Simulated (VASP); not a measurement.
KLu, 2 atoms in the cell. It takes space group Fm-3m (No. 225, cubic). Conventional cell: a = 6.388 Å, b = 6.388 Å, c = 6.388 Å, α = 90.00°, β = 90.00°, γ = 90.00°. K (site symmetry m-3m) has 6 Lu at 3.19 Å as nearest neighbours. Lu (site symmetry m-3m) is surrounded by 6 K at 3.19 Å. The cell was built by a generator and needn't be a form met in nature. The cell isn't the ideal one: species swapped into the EuTe type (Fm-3m, No. 225).

```yaml
Program: VASP 6.6.1
Task: relaxation of cell and atoms
Functional: PBE
Potentials_or_basis: VASP PAW PBE potentials, release 64 (K_sv, Lu)
Cutoff: 600 eV
k_mesh: 6 × 6 × 6
Occupations: gaussian, width 0.1 eV
Spin: no spin polarisation
Dipole_correction: no
Further_INCAR_settings: ALGO = Normal; EDIFF = 1e-06; IBRION = 2; EDIFFG = -0.04; NSW = 90; ISIF = 3
```

Potentials or basis: VASP PAW PBE potentials, release 64 (K_sv, Lu).

Command:

```bash
$ cat potpaw_PBE.64/K_sv/POTCAR potpaw_PBE.64/Lu/POTCAR > POTCAR
$ mpirun -np 1 vasp_std > vasp.out
```

Hardware: 1 thread of Intel(R) Xeon(R) 6975P-C (Granite Rapids), with other jobs on the host.

Q: How long does it take, and how much memory?

A: Wall time 72 s on 1 thread of Intel(R) Xeon(R) 6975P-C (Granite Rapids) (shared host), peak memory 0.22 GiB. Counts: scf iterations 67, k points 16, ion steps 6.
